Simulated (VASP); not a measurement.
Output of a VASP run:

**OSZICAR**
```
...
DAV:   9    -0.362596058319E+02   -0.14362E+00   -0.11085E-01  2364   0.364E+00    0.806E-01
DAV:  10    -0.362542580671E+02    0.53478E-02   -0.21232E-02  2855   0.130E+00    0.445E-01
DAV:  11    -0.362555839370E+02   -0.13259E-02   -0.15153E-02  2901   0.114E+00    0.223E-01
DAV:  12    -0.362556100477E+02   -0.26111E-04   -0.35682E-03  2931   0.575E-01    0.583E-02
DAV:  13    -0.362556338010E+02   -0.23753E-04   -0.41295E-04  3364   0.198E-01    0.637E-02
DAV:  14    -0.362557427853E+02   -0.10898E-03   -0.55615E-05  2808   0.776E-02    0.408E-02
DAV:  15    -0.362556144721E+02    0.12831E-03   -0.23248E-04  3071   0.147E-01    0.651E-03
DAV:  16    -0.362556369499E+02   -0.22478E-04   -0.23466E-05  3089   0.535E-02    0.856E-03
DAV:  17    -0.362556355260E+02    0.14240E-05   -0.77080E-07  1675   0.102E-02    0.522E-03
DAV:  18    -0.362556369322E+02   -0.14063E-05   -0.80140E-07  1167   0.107E-02    0.125E-03
DAV:  19    -0.362556347096E+02    0.22227E-05   -0.20922E-07  1142   0.775E-03    0.228E-03
DAV:  20    -0.362556357854E+02   -0.10759E-05   -0.15744E-07  1122   0.501E-03    0.118E-03
DAV:  21    -0.362556354720E+02    0.31347E-06   -0.39773E-08  1112   0.333E-03
   1 F= -.36255635E+02 E0= -.36255693E+02  d E =-.362556E+02
       N       E                     dE             d eps       ncg     rms          rms(c)
DAV:   1    -0.364484334036E+02   -0.19280E+00   -0.86594E+00  2384   0.444E+01    0.349E+00
DAV:   2    -0.362539780224E+02    0.19446E+00   -0.70202E-01  2978   0.113E+01    0.146E+00
DAV:   3    -0.362258521784E+02    0.28126E-01   -0.20961E-01  3683   0.546E+00    0.513E-01
DAV:   4    -0.362361566040E+02   -0.10304E-01   -0.15140E-02  2794   0.139E+00    0.293E-01
DAV:   5    -0.362383820327E+02   -0.22254E-02   -0.29297E-03  3657   0.513E-01    0.233E-01
DAV:   6    -0.362402933929E+02   -0.19114E-02   -0.48803E-03  3887   0.586E-01    0.999E-02
DAV:   7    -0.362401368776E+02    0.15652E-03   -0.63807E-04  2885   0.300E-01    0.671E-02
DAV:   8    -0.362401541081E+02   -0.17230E-04   -0.12408E-04  2899   0.106E-01    0.350E-02
DAV:   9    -0.362401526955E+02    0.14126E-05   -0.89109E-05  3526   0.100E-01    0.257E-03
DAV:  10    -0.362401700310E+02   -0.17335E-04   -0.10358E-05  3235   0.398E-02    0.513E-03
DAV:  11    -0.362401693068E+02    0.72413E-06   -0.57521E-07  1193   0.102E-02
   2 F= -.36240169E+02 E0= -.36240263E+02  d E =0.154662E-01
       N       E                     dE             d eps       ncg     rms          rms(c)
DAV:   1    -0.363625468222E+02   -0.12238E+00   -0.40845E+00  2319   0.303E+01    0.263E+00
DAV:   2    -0.362672512917E+02    0.95296E-01   -0.29992E-01  2740   0.764E+00    0.961E-01
DAV:   3    -0.362519715710E+02    0.15280E-01   -0.97981E-02  3692   0.382E+00    0.420E-01
DAV:   4    -0.362579129159E+02   -0.59413E-02   -0.66966E-03  2827   0.965E-01    0.258E-01
DAV:   5    -0.362590504095E+02   -0.11375E-02   -0.15138E-03  3633   0.328E-01    0.178E-01
DAV:   6    -0.362599787068E+02   -0.92830E-03   -0.27206E-03  3724   0.450E-01    0.811E-02
DAV:   7    -0.362598925013E+02    0.86206E-04   -0.49124E-04  2620   0.253E-01    0.556E-02
DAV:   8    -0.362598949324E+02   -0.24311E-05   -0.65206E-05  2755   0.889E-02    0.311E-02
DAV:   9    -0.362599002663E+02   -0.53339E-05   -0.77411E-05  3117   0.764E-02    0.325E-03
DAV:  10    -0.362598971212E+02    0.31451E-05   -0.87505E-06  2841   0.366E-02    0.401E-03
DAV:  11    -0.362598973438E+02   -0.22260E-06   -0.23115E-07  1138   0.642E-03
   3 F= -.36259897E+02 E0= -.36259967E+02  d E =-.426187E-02
```

**OUTCAR**
```
------------------------ aborting loop because EDIFF is reached ----------------------------------------
  FORCE on cell =-STRESS in cart. coord.  units (eV):
  Direction    XX          YY          ZZ          XY          YZ          ZX
  --------------------------------------------------------------------------------------
  Total       -0.0045819     -0.0045819     -0.0045819      0.0000000     -0.0000000      0.0000000
  in kB       -0.3422311     -0.3422311     -0.3422311      0.0000000     -0.0000000      0.0000000
  external PRESSURE =      -0.3422311 kB  Pullay stress =       0.0000000 kB
  volume of cell :       21.45
      direct lattice vectors                 reciprocal lattice vectors
     0.000000000  2.205304039  2.205304039    -0.226726107  0.226726107  0.226726107
     2.205304039 -0.000000000  2.205304039     0.226726107 -0.226726107  0.226726107
     2.205304039  2.205304039  0.000000000     0.226726107  0.226726107 -0.226726107
 POSITION                                       TOTAL-FORCE (eV/Angst)
 -----------------------------------------------------------------------------------
      0.00000      0.00000      0.00000        -0.000000     -0.000000     -0.000000
      2.20530      2.20530      2.20530         0.000000      0.000000      0.000000
 -----------------------------------------------------------------------------------
    total drift:                                0.000000     -0.000000     -0.000000
  FREE ENERGIE OF THE ION-ELECTRON SYSTEM (eV)
  ---------------------------------------------------
  free  energy   TOTEN  =       -36.2598973438 eV

  energy  without entropy=      -36.2601050835  energy(sigma->0) =      -36.25996659

 reached required accuracy - stopping structural energy minimisation
```
(Selected blocks of OUTCAR.)

File POSCAR:
```
NbN
1
    0.0000000000     2.1950000000     2.1950000000
    2.1950000000     0.0000000000     2.1950000000
    2.1950000000     2.1950000000     0.0000000000
Nb N
1 1
Direct
  0.0000000000   0.0000000000   0.0000000000
  0.5000000000   0.5000000000   0.5000000000
```

### Question
Reconstruct the remaining input files.

### Answer
One answer among several that fit: the input of the run itself, r2SCAN meta-GGA, plane waves, VASP's PBE PAW potentials (set 64).

### INCAR
```
ALGO = Normal
EDIFF = 1E-6
EDIFFG = -0.01
ENCUT = 520
IBRION = 2
ISIF = 3
ISMEAR = 1
LASPH = .True.
LCHARG = .False.
LMAXMIX = 4
LMIXTAU = .True.
LREAL = .False.
LWAVE = .False.
METAGGA = R2SCAN
NELM = 100
NSW = 60
PREC = Accurate
SIGMA = 0.1
SYSTEM = NbN
```

File KPOINTS:
```
Automatic mesh
0
Gamma
13 13 13
0 0 0
```

POTCAR, in this order: Nb_sv N (PBE.64 set). Program: vasp_std.

The compound is NbN in the rock salt structure, the cubic δ form, which competes with hexagonal ones. This run relaxes it. Symmetry was kept, so distortions that lower it aren't found. VASP warned that the highest band is occupied, so more bands are needed.
